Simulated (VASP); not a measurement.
An input for the unnamed code (written as the equivalent of a VASP run, and not itself run):

Unnamed-code input:
```yaml
crystal:
  lattice:
    - [0.0000000, 2.7103067, 2.7103067]
    - [2.7103067, 0.0000000, 2.7103067]
    - [2.7103067, 2.7103067, 0.0000000]
  atoms:
    - { symbol: K, position: [0.0000000, 0.0000000, 0.0000000] }
    - { symbol: F, position: [0.4631038, 0.5368962, 0.4631038] }
kpoints:
  mp_grid: { grid: [8, 8, 8] }
hamiltonian:
  xc: pbe
  pseudopotentials: { kind: paw }
scf:
  occupations: { method: gaussian, width: 0.05 }
  max_iter: 100
output: { forces: true, stress: true, eigenvalues: true }
```

**Question.** Translate this input to VASP (INCAR, KPOINTS, POSCAR, choice of POTCAR).

**Answer.** Several could match; the one computed here: 
KPOINTS:
```
Automatic mesh
0
Gamma
8 8 8
0 0 0
```

### INCAR
```
# general
SYSTEM=KF
PREC  =Accurate
ENCUT =600
LREAL =.FALSE.   # projection in real space or not
LASPH =.TRUE.   # aspherical one-centre terms

# electronic loop
EDIFF =1E-7   # SCF stop (eV)
NELM  =100   # most electronic steps
ALGO  =Normal   # blocked Davidson

# smearing
ISMEAR=0   # Gaussian
SIGMA =0.05   # width (eV)

# functional
GGA   =PE   # PBE

# ions
ISIF  =2   # forces and stress, cell fixed

# output
LWAVE =.FALSE.
LCHARG=.FALSE.
```

### POSCAR
```
KF
1
    0.0000000000     2.7103066905     2.7103066905
    2.7103066905     0.0000000000     2.7103066905
    2.7103066905     2.7103066905     0.0000000000
K F
1 1
Direct
  0.0000000000   0.0000000000   0.0000000000
  0.4631038065   0.5368961935   0.4631038065
```

POTCAR, in this order: K_sv F (PBE.64 set). Program: vasp_std.

What does not carry over: each code has its own PAW files, so the cut-off isn't converted (ENCUT is set for VASP's; basis.ecutwfc is left out, and the unnamed code then takes the one that its files recommend); the unnamed code stops its SCF on the density residual and VASP on the energy change (EDIFF).

The compound is KF in the rock salt structure. This cell was strained or had an atom moved on purpose.
